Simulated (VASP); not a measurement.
Data:

```xyz
12
Lattice="3.8087 0.0000 0.0000 -3.8087 3.8087 0.0000 0.0000 0.0000 19.4260" Properties=species:S:1:pos:R:3 pbc="T T T"
Ni     0.0696    -0.0164     9.0338
Ni     1.8519     1.9501     6.3168
Ni    -0.0333     0.0209    14.3451
Ni     1.9491     1.9734    11.8215
Si     1.8731     0.0273     7.6588
Si    -0.0204     1.8991     7.7187
Si     0.0118     1.9380     4.9612
Si     1.9249    -0.0030     4.9830
Si     1.9122    -0.0589    13.0820
Si    -0.0283     1.8416    13.1539
Si    -0.0104     1.9324    10.3511
Si     1.9258    -0.0784    10.4369
```

Calculation: LDA (Ceperley-Alder, Perdew-Zunger), VASP's LDA PAW potentials (set 64) (plane waves; VASP). Numerical set-up: 300 eV cut-off, 10×7×1 Γ-centred mesh, Fermi-Dirac smearing of 0.10 eV, potentials Ni Si.

At this cut-off the stress carries a Pulay error, which pulls relaxed volumes low. The cell holds a wide vacuum, so values per volume refer to the whole cell.

### Question
The atoms start from random displacements. The ions are relaxed in the fixed cell until the forces fall below 0.1 eV/Å. Which structure does the run end with?

### Answer

```xyz
12
Lattice="3.8087 0.0000 0.0000 -3.8087 3.8087 0.0000 0.0000 0.0000 19.4260" Properties=species:S:1:pos:R:3 pbc="T T T"
Ni    -0.0066     3.8078     9.0611
Ni    -1.8939     1.9130     6.5005
Ni     0.0029     3.7957    14.1663
Ni     1.9041     1.8963    11.6457
Si     1.9014     0.0046     7.7526
Si     0.0080     1.9071     7.7598
Si     0.0008     1.9268     5.0396
Si     1.8957     0.0153     5.0386
Si    -1.9010     3.7935    13.0676
Si     0.0004     1.8911    13.0654
Si    -0.0012     1.9053    10.3789
Si    -1.9106     3.8045    10.3867
```

### Question
How much energy does the relaxation gain?

### Answer
The energy (σ→0) changes by -47.0 meV/atom, in 11 ionic steps.

| step | E(σ→0) (eV) | max force (eV/Å) | pressure (GPa) | volume (Å³) |
|---|---|---|---|---|
| 1 | -75.5145 | 2.341 | -3.25 | 281.80 |
| 2 | -75.9599 | 0.564 | -3.74 | 281.80 |
| 3 | -75.9901 | 0.428 | -3.66 | 281.80 |
| 4 | -75.9901 | 0.421 | -3.67 | 281.80 |
| 5 | -76.0159 | 0.235 | -3.65 | 281.80 |
| 6 | -76.0287 | 0.290 | -3.58 | 281.80 |
| 7 | -76.0456 | 0.185 | -3.38 | 281.80 |
| 8 | -76.0538 | 0.239 | -3.05 | 281.80 |
| 9 | -76.0688 | 0.147 | -2.68 | 281.80 |
| 10 | -76.0733 | 0.195 | -2.30 | 281.80 |
| 11 | -76.0789 | 0.070 | -2.07 | 281.80 |

The cell is a thin (001) slab of fluorite-type NiSi2 with vacuum, one face ending in Ni and the other in Si. The energy gain includes undoing the random displacements, so it is not the relaxation energy of a freshly cut surface. The run is not spin-polarised, so no magnetic state was tried.
